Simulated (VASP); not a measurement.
Input:

```xyz
8
Lattice="-3.2495 3.2495 6.4321 3.2495 -3.2495 6.4321 3.2495 3.2495 -6.4321" Properties=species:S:1:pos:R:3 pbc="T T T"
In     0.0000     0.0000     6.4321
In     3.2495     0.0000     3.2161
Ag     0.0000     0.0000     0.0000
Ag     0.0000     3.2495     3.2161
Te     1.6004     1.6248     1.6080
Te    -1.6248     1.6491     4.8241
Te     1.6491     1.6248     8.0401
Te     4.8743     1.6004    -1.6080
```

Method: r2SCAN meta-GGA, VASP's PBE PAW potentials (set 64) (plane waves; VASP 6.6.1). Settings: 400 eV cut-off, 5×5×5 Γ-centred mesh, Gaussian smearing of 0.050 eV, potentials In_d Ag Te.

Unless said otherwise, spin-orbit coupling is left out, though it shifts the bands of the heavy elements here.

Q: What does the run give for the energy per atom (σ→0), band gap (on the k-mesh) with the smallest direct gap where there is one?

A: 
```
Quantity                                               Value
-----------------------------------  -----------------------
band gap (on the k-mesh)                             0.54 eV
smallest direct gap (on the k-mesh)                  0.54 eV
energy per atom (σ→0)                -2322.1 kJ/mol of atoms
```

The structure comes from a computed database's InAgTe2 entry (I-42d); how it stands against other phases isn't given here. It was relaxed first. The start is the result of an earlier pass.
